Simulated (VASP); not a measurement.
**Gap, carriers and strain in BiP**

Wanted: where the band edges of BiP lie, how heavy the carriers are and how strain moves the gap. The cell is generated by rule, not measured, and may not be a known phase.

Main program and level: VASP 6.6.1; PBE; plane waves and PAW (Bi_d, P), in the first sound run; inputs show where later runs differ.

The structure was built from a prototype and need not be the compound's stable phase.

## 1. The starting structure

It takes space group Pm-3m (No. 221, cubic). Conventional cell: a = 3.552 Å, b = 3.552 Å, c = 3.552 Å, α = 90.00°, β = 90.00°, γ = 90.00°. Nearest to Bi lie 8 P at 3.08 Å. Nearest to P lie 8 Bi at 3.08 Å. Farther neighbours are not listed.

As a file:

```xyz
2
Lattice="3.5524 0.0000 0.0000 0.0000 3.5524 0.0000 0.0000 0.0000 3.5524" Properties=species:S:1:pos:R:3 pbc="T T T"
Bi    0.0000    0.0000    0.0000
P     1.7762    1.7762    1.7762
```

## 2. Relaxation of the atoms

The cell is kept as given; the atoms are relaxed first, so that no residual force shifts the band edges.

Input file INCAR:

```
SYSTEM = BiP
PREC = Accurate
ENCUT = 400
EDIFF = 1E-06
NELM = 100
ISMEAR = 0
SIGMA = 0.02
LREAL = .FALSE.
ALGO = Normal
GGA = PE
NBANDS = 16
LORBIT = 11
LWAVE = .FALSE.
LCHARG = .FALSE.
KPAR = 4
IBRION = 2
NSW = 40
ISIF = 2
EDIFFG = -0.005
```

Input file POSCAR:

```
BiP
1.0
    3.5524400000      0.0000000000      0.0000000000
    0.0000000000      3.5524400000      0.0000000000
    0.0000000000      0.0000000000      3.5524400000
Bi P
1 1
Direct
    0.0000000000      0.0000000000      0.0000000000
    0.5000000000      0.5000000000      0.5000000000
```

Input file KPOINTS:

```
Automatic mesh
0
Gamma
8 8 8
0 0 0
```

The projector-augmented-wave data sets are Bi_d and P (PBE family, release 64).

Run with:

```console
mpirun -np 4 vasp_std
```

Log:

```text
[banner, memory and clock lines left out]
running    4 mpi-ranks, on    1 nodes
 distrk:  each k-point on    1 cores,    4 groups
 distr:  one band on    1 cores,    1 groups

 POSCAR found type information on POSCAR BiP
 POSCAR found :  2 types and       2 ions
 LDA part: xc-table for (Slater+PW92), standard interpolation
 POSCAR, INCAR and KPOINTS ok, starting setup
 FFT: planning ... GRIDC
 FFT: planning ... GRID_SOFT
 FFT: planning ... GRID
 WAVECAR not read
 entering main loop
       N       E                     dE             d eps       ncg     rms          rms(c)
DAV:   1     0.129393346638E+03    0.12939E+03   -0.90183E+03  1152   0.115E+03
DAV:   2    -0.112783212520E+01   -0.13052E+03   -0.12803E+03  1256   0.318E+02
DAV:   3    -0.853870231413E+01   -0.74109E+01   -0.73592E+01  1464   0.775E+01
DAV:   4    -0.868506041492E+01   -0.14636E+00   -0.14634E+00  1416   0.119E+01
DAV:   5    -0.869041565230E+01   -0.53552E-02   -0.53552E-02  1624   0.189E+00    0.308E+00
DAV:   6    -0.840695710919E+01    0.28346E+00   -0.10116E+00  1600   0.603E+00    0.173E+00
DAV:   7    -0.840922177777E+01   -0.22647E-02   -0.62173E-02  1312   0.138E+00    0.101E+00
DAV:   8    -0.840747325701E+01    0.17485E-02   -0.70121E-03  1424   0.739E-01    0.126E-01
DAV:   9    -0.840724917438E+01    0.22408E-03   -0.10429E-03  1584   0.223E-01    0.631E-02
DAV:  10    -0.840728629461E+01   -0.37120E-04   -0.24614E-04  1408   0.103E-01    0.403E-02
DAV:  11    -0.840726870403E+01    0.17591E-04   -0.72650E-05  1512   0.662E-02    0.640E-03
DAV:  12    -0.840726870377E+01    0.25148E-09   -0.40614E-06  1264   0.130E-02
   1 F= -.84072687E+01 E0= -.84069915E+01  d E =-.840727E+01
 curvature:   0.00 expect dE= 0.000E+00 dE for cont linesearch  0.000E+00
 trial: gam= 0.00000 g(F)=  0.000E+00 g(S)=  0.000E+00 ort = 0.000E+00 (trialstep = 0.100E+01)
 search vector abs. value=  0.100E-09
 reached required accuracy - stopping structural energy minimisation
```

Elapsed: 4.8 s, on 4 MPI ranks of AMD EPYC 7R43, shared host; peak memory 0.42 GiB.

The logs omit lines about the potential files and the build; timing stands in the text.

OUTCAR, selected parts (step 2):

```text
ion  position               nearest neighbor table
   1  0.000  0.000  0.000-   2 3.08   2 3.08   2 3.08   2 3.08   2 3.08   2 3.08   2 3.08   2 3.08

  LATTYP: Found a simple cubic cell.
 ALAT       =     3.5524400000

 Subroutine GETGRP returns: Found 48 space group operations
 (whereof 48 operations were pure point group operations)

The static configuration has the point symmetry O_h .

 Found     35 irreducible k-points:

   k-points           NKPTS =     35   k-points in BZ     NKDIM =     35   number of bands    NBANDS=     16

   dimension x,y,z NGX =    24 NGY =   24 NGZ =   24
   dimension x,y,z NGXF=    48 NGYF=   48 NGZF=   48

   ENCUT  =  400.0 eV  29.40 Ry    5.42 a.u.   5.79  5.79  5.79*2*pi/ulx,y,z

   NELECT =      20.0000    total number of electrons

 k-points in reciprocal lattice and weights: Automatic mesh
   0.00000000  0.00000000  0.00000000       0.002
   0.12500000  0.00000000  0.00000000       0.012
   0.25000000  0.00000000  0.00000000       0.012
   0.37500000  0.00000000  0.00000000       0.012
   0.50000000  0.00000000  0.00000000       0.006
   0.12500000  0.12500000  0.00000000       0.023
   0.25000000  0.12500000  0.00000000       0.047
   0.37500000  0.12500000  0.00000000       0.047
   0.50000000  0.12500000  0.00000000       0.023
[...]
0.50000000  0.50000000  0.37500000       0.012
   0.50000000  0.50000000  0.50000000       0.002

 average (electrostatic) potential at core
       1-102.7745       2 -80.2077

 E-fermi :   8.3909

 k-point     1 :       0.0000    0.0000    0.0000
  band No.  band energies     occupation
    ...
      6      -5.7813      2.00000
      7       1.9000      2.00000
      8       6.5151      2.00000
      9       6.5151      2.00000
     10       6.5151      2.00000
     11      12.2335      0.00000
     12      12.2335      0.00000
     13      14.6088      0.00000
     14      14.6088      0.00000
     15      14.6088      0.00000
    ...

 k-point     2 :       0.1250    0.0000    0.0000
  band No.  band energies     occupation
    ...
      6      -5.6008      2.00000
      7       1.4166      2.00000
      8       6.4095      2.00000
      9       6.7003      2.00000
     10       6.7003      2.00000
     11      12.3669      0.00000
     12      12.8398      0.00000
     13      14.0325      0.00000
     14      14.0325      0.00000
     15      14.1040      0.00000
    ...

 k-point     3 :       0.2500    0.0000    0.0000
  band No.  band energies     occupation
    ...
      6      -5.0646      2.00000
      7       0.1763      2.00000
      8       6.5551      2.00000
      9       7.2393      2.00000
     10       7.2393      2.00000
     11      11.5666      0.00000
     12      12.6935      0.00000
     13      12.6935      0.00000
     14      12.7552      0.00000
     15      15.9920      0.00000
    ...

  Total        0.6004585      0.6004585      0.6004585     -0.0000000     -0.0000000      0.0000000
  in kB       21.4591889     21.4591889     21.4591889     -0.0000000     -0.0000000      0.0000000
  external PRESSURE =      21.4591889 kB  Pullay stress =       0.0000000 kB

  energy-cutoff  :      400.00
  volume of cell :       44.83
      direct lattice vectors                 reciprocal lattice vectors
     3.552440000  0.000000000  0.000000000     0.281496661  0.000000000  0.000000000
     0.000000000  3.552440000  0.000000000     0.000000000  0.281496661  0.000000000
     0.000000000  0.000000000  3.552440000     0.000000000  0.000000000  0.281496661

 POSITION                                       TOTAL-FORCE (eV/Angst)
 -----------------------------------------------------------------------------------
      0.00000      0.00000      0.00000         0.000000      0.000000      0.000000
      1.77622      1.77622      1.77622         0.000000      0.000000      0.000000
 -----------------------------------------------------------------------------------
    total drift:                                0.000000      0.000000      0.000000

  FREE ENERGIE OF THE ION-ELECTRON SYSTEM (eV)
  ---------------------------------------------------
  free  energy   TOTEN  =        -8.4072687038 eV

  energy  without entropy=       -8.4067143718  energy(sigma->0) =       -8.40699154

 reached required accuracy - stopping structural energy minimisation

 total charge
# of ion       s       p       d       tot
------------------------------------------
    1        1.591   1.130   9.957  12.679
    2        1.126   1.276   0.000   2.401
--------------------------------------------------
tot          2.717   2.406   9.957  15.080

[... 3 further parts left out ...]
```

The k-mesh is coarse for a metal. The run keeps the 48 symmetry operations of its start, so it cannot find a distortion of lower symmetry.

The forces vanish from the start, and no atom moves.

This step gave:

| Quantity | Value |
| --- | --- |
| SCF cycles | 12 |
| electrons | 20 |
| bands | 16 |
| irreducible k-points | 35 |
| symmetry operations | 48 |
| free energy (TOTEN) | -8.407 eV |
| energy at zero smearing | -8.407 eV |
| Fermi energy | 8.391 eV |
| pressure | 2.146 GPa |
| metallic | yes |

## 3. Bands on a dense mesh

A dense even mesh and a path are solved together, since either alone can miss a band edge.

Changes to INCAR since step 2:

```diff
@@ -10,3 +10,3 @@
 GGA = PE
-NBANDS = 16
+NBANDS = 22
 LORBIT = 11
@@ -15,5 +15,2 @@
 KPAR = 4
-IBRION = 2
-NSW = 40
 ISIF = 2
-EDIFFG = -0.005
```

POSCAR is that of step 2.

Input file KPOINTS:

```
Automatic mesh
0
Gamma
12 12 12
0 0 0
```

Input file KPOINTS_OPT:

```
Line mode
24
Line-mode
Reciprocal
  0.00000000   0.00000000   0.00000000 GAMMA
  0.00000000   0.50000000   0.00000000 X

  0.00000000   0.50000000   0.00000000 X
  0.50000000   0.50000000   0.00000000 M

  0.50000000   0.50000000   0.00000000 M
  0.00000000   0.00000000   0.00000000 GAMMA

  0.00000000   0.00000000   0.00000000 GAMMA
  0.50000000   0.50000000   0.50000000 R

  0.50000000   0.50000000   0.50000000 R
  0.00000000   0.50000000   0.00000000 X

  0.50000000   0.50000000   0.00000000 M
  0.50000000   0.50000000   0.50000000 R
```

Run with:

```console
mpirun -np 4 vasp_std
```

Log:

```text
[... set-up lines as in an earlier step ...]
 entering main loop
       N       E                     dE             d eps       ncg     rms          rms(c)
DAV:   1     0.151964855947E+03    0.15196E+03   -0.81395E+03  3790   0.838E+02
DAV:   2     0.309285085551E+01   -0.14887E+03   -0.14214E+03  3858   0.281E+02
DAV:   3    -0.839317727903E+01   -0.11486E+02   -0.11384E+02  4632   0.734E+01
DAV:   4    -0.866403636454E+01   -0.27086E+00   -0.27065E+00  4468   0.114E+01
DAV:   5    -0.867341734952E+01   -0.93810E-02   -0.93804E-02  5128   0.206E+00    0.306E+00
DAV:   6    -0.840642058205E+01    0.26700E+00   -0.78523E-01  5778   0.437E+00    0.175E+00
DAV:   7    -0.840697243849E+01   -0.55186E-03   -0.45258E-02  4356   0.989E-01    0.974E-01
DAV:   8    -0.840525568219E+01    0.17168E-02   -0.49314E-03  4418   0.469E-01    0.115E-01
DAV:   9    -0.840513523791E+01    0.12044E-03   -0.68799E-04  5326   0.141E-01    0.581E-02
DAV:  10    -0.840515834872E+01   -0.23111E-04   -0.80890E-05  4518   0.450E-02    0.438E-02
DAV:  11    -0.840515296705E+01    0.53817E-05   -0.11798E-05  5146   0.230E-02    0.399E-03
DAV:  12    -0.840515272043E+01    0.24662E-06   -0.11306E-06  3414   0.618E-03
   1 F= -.84051527E+01 E0= -.84050485E+01  d E =-.208464E-03
 Start KPOINTS_OPT (optional k-point list driver)
k-point batch [1-84\144]
       N       E                     dE             ncg
DAV:   1     0.398245418161E+04   -0.26031E+05     3812
DAV:   2    -0.869140043614E+04   -0.12674E+05     3898
DAV:   3    -0.966714045819E+04   -0.97574E+03     4466
DAV:   4    -0.969048640816E+04   -0.23346E+02     4474
DAV:   5    -0.969133233076E+04   -0.84592E+00     5052
DAV:   6    -0.969135869703E+04   -0.26366E-01     4912
DAV:   7    -0.969135924176E+04   -0.54472E-03     5346
DAV:   8    -0.969135924805E+04   -0.62904E-05     3730
DAV:   9    -0.969135924848E+04   -0.43669E-06     3112
k-point batch [85-144\144]
       N       E                     dE             ncg
DAV:   1     0.684211785217E+04   -0.38615E+05     2686
DAV:   2    -0.205221196243E+04   -0.88943E+04     2736
DAV:   3    -0.272779133396E+04   -0.67558E+03     3564
DAV:   4    -0.274285498826E+04   -0.15064E+02     3394
DAV:   5    -0.274338639591E+04   -0.53141E+00     3724
DAV:   6    -0.274339984921E+04   -0.13453E-01     3620
DAV:   7    -0.274340021567E+04   -0.36646E-03     3818
DAV:   8    -0.274340021889E+04   -0.32201E-05     2934
DAV:   9    -0.274340021921E+04   -0.32134E-06     2358
```

Elapsed: 23 s, on 4 MPI ranks; peak memory 0.63 GiB; 88 s of CPU time.

OUTCAR, selected parts (step 3):

```text
The static configuration has the point symmetry O_h .

 Found     84 irreducible k-points:

   k-points           NKPTS =     84   k-points in BZ     NKDIM =     84   number of bands    NBANDS=     22

   NELECT =      20.0000    total number of electrons

 E-fermi :   8.4425

 k-point     1 :       0.0000    0.0000    0.0000
  band No.  band energies     occupation
    ...
      6      -5.7822      2.00000
      7       1.8967      2.00000
      8       6.5123      2.00000
      9       6.5123      2.00000
     10       6.5123      2.00000
     11      12.2340      0.00000
     12      12.2340      0.00000
     13      14.6069      0.00000
     14      14.6069      0.00000
     15      14.6069      0.00000
    ...

 k-point     2 :       0.0833    0.0000    0.0000
  band No.  band energies     occupation
    ...
      6      -5.7019      2.00000
      7       1.6780      2.00000
      8       6.4470      2.00000
      9       6.5949      2.00000
     10       6.5949      2.00000
     11      12.2934      0.00000
     12      12.6079      0.00000
     13      14.2643      0.00000
     14      14.3404      0.00000
     15      14.3404      0.00000
    ...

  Total        0.4980558      0.4980558      0.4980558      0.0000000      0.0000000      0.0000000
  in kB       17.7995202     17.7995202     17.7995202      0.0000000      0.0000000      0.0000000
  external PRESSURE =      17.7995202 kB  Pullay stress =       0.0000000 kB

  FREE ENERGIE OF THE ION-ELECTRON SYSTEM (eV)
  ---------------------------------------------------
  free  energy   TOTEN  =        -8.4051527204 eV

  energy  without entropy=       -8.4049442565  energy(sigma->0) =       -8.40504849

 total charge
# of ion       s       p       d       tot
------------------------------------------
    1        1.586   1.134   9.958  12.678
    2        1.124   1.276   0.000   2.400
--------------------------------------------------
tot          2.710   2.410   9.958  15.078

[... 7 parts as in an earlier step ...]

[... 6 further parts left out ...]
```

Numbers from this step:

```
bands                   : 22
irreducible k-points    : 84
free energy (TOTEN)     : -8.405 eV
energy at zero smearing : -8.405 eV
Fermi energy            : 8.443 eV
pressure                : 1.780 GPa
```

Electronic bands along the path, in eV, zero at the Fermi level; # counts the bands kept:

```tsv
point	#1	#2	#3	#4	#5	#6	#7	#8
Γ	-6.55	-1.93	-1.93	-1.93	3.79	3.79	6.16	6.16
0.48 of the way	-8.14	-1.92	-1.27	-1.27	3.28	4.27	4.38	4.38
X	-10.81	-0.19	-0.08	0.25	0.25	1.90	1.90	5.26
0.48 of the way	-10.25	-3.48	-3.25	0.44	2.56	2.59	3.23	7.22
M	-9.24	-5.77	-5.77	0.69	3.82	4.10	4.10	6.69
0.52 of the way	-8.44	-4.21	-0.69	-0.15	0.93	3.91	4.90	6.39
Γ	-6.55	-1.93	-1.93	-1.93	3.79	3.79	6.16	6.16
0.52 of the way	-8.63	-3.60	-3.60	-1.46	1.85	1.85	3.88	8.92
R	-8.54	-2.68	-2.68	-2.68	-2.61	-2.61	-2.61	15.27
0.52 of the way	-9.77	-3.65	-3.34	-1.53	-0.82	2.76	4.00	8.99
X	-10.81	-0.19	-0.08	0.25	0.25	1.90	1.90	5.26
jump to M	-9.24	-5.77	-5.77	0.69	3.82	4.10	4.10	6.69
0.48 of the way	-8.96	-5.03	-5.03	-1.16	0.03	1.07	1.07	9.85
R	-8.54	-2.68	-2.68	-2.68	-2.61	-2.61	-2.61	15.27
```

Of the projections kept (Bi, P), the largest for each band there; the rest of the weight can lie on other orbitals:

```tsv
point	#1	#2	#3	#4	#5	#6	#7	#8
Γ	P 0.53	P 0.56	P 0.56	P 0.56	Bi 1.00	Bi 1.00	Bi 0.64	Bi 0.64
X	P 0.86	P 0.62	Bi 0.63	P 0.94	P 0.94	Bi 1.00	Bi 1.00	-
M	P 0.97	Bi 0.60	Bi 0.60	P 1.00	Bi 1.00	Bi 0.52	Bi 0.52	P 0.57
Γ	P 0.53	P 0.56	P 0.56	P 0.56	Bi 1.00	Bi 1.00	Bi 0.64	Bi 0.64
R	P 1.00	P 0.87	P 0.87	P 0.87	Bi 1.00	Bi 1.00	Bi 1.00	P 0.68
X	P 0.86	P 0.62	Bi 0.63	P 0.94	P 0.94	Bi 1.00	Bi 1.00	-
```

The electronic bands as a text plot (rows in eV, shown from -8.0 to 5.7 only):

```
    5.4 |  *   ***            ***  *                    **
    4.8 |    **             *****    *               *
    4.2 | ***         ******    ** **               * *
    3.7 |**  *      ******  ** * **   ****             *  *
    3.1 |   * *    ***   ***         *    *          **   *
    2.5 |    *    **      *   *       ***          **   *  *
    2.0 |      ****        *                       *   *** **
    1.4 |     *   *         *            * *
    0.8 |      * *   *****   *        *     *     *    **   **
    0.3 |      ******     **         * *  *       *   * ***
   -0.3 |     * *           ***            *     *   * *** * **
   -0.9 |    * * *           * *    *   *   **      *** *   *
   -1.4 |  ****   *         * ***  *         *  *  **  *     ***
   -2.0 |****     *             ****     *    ** ***  **      ***
   -2.6 |                  *    *   **        ****   **        **
   -3.2 |          *           *      **  *  ***    **          *
   -3.7 |           *     *   *         ******  *****          *
   -4.3 |           *        *                    *           *
   -4.9 |            *   * **                                *
   -5.4 |             * ***                               ***
   -6.0 |              *
   -6.6 |*                       ***
   -7.1 | *                    **   *
   -7.7 |  *                  *      *
         Γ      X      M          Γ            R        X|M     R
```

At 1.8 GPa the cell is away from the equilibrium volume of this level: left free, it would expand.

(Continued in part 2 of 2.)

[Lines on the potential files, build, host, timing and source positions are cut from VASP's logs without a mark.]

[Logs are printed without paths, hosts, clocks, repeated set-up lines and the standing remarks that a program may print on its own settings, such as how far it seeks lower states.]

[Hosts, paths, dates, database ids (printed as entryN), source tags and the programs' standing remarks are cut or masked in the printed files.]

[In band tables of VASP the shares of atoms and orbitals are scaled to a sum of 1 inside the atoms' spheres.]
